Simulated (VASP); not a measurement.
Input:

```xyz
2
Lattice="0.0000 2.3360 2.3360 2.3360 0.0000 2.3360 2.3360 2.3360 0.0000" Properties=species:S:1:pos:R:3 pbc="T T T"
Zr     0.0000     0.0000     0.0000
N      2.3360     2.3360     2.3360
```

All values below come from SCAN meta-GGA, VASP's PBE PAW potentials (set 64) (plane waves; VASP). Run with 520 eV cut-off, 14×14×14 Γ-centred mesh, first-order Methfessel-Paxton smearing of 0.10 eV, potentials Zr_sv N.

Problem. Give the stress tensor in GPa (positive for a compressed cell).

Solution. 
```
-13.52    0.00    0.00
  0.00  -13.52    0.00
  0.00    0.00  -13.52
```
The pressure is its mean diagonal, -13.52 GPa.

The compound is ZrN in the rock salt structure. This cell is one point of a volume scan, at 1.06 of the reference volume. The electron count is odd and the run is not spin-polarised, which forces a metal.
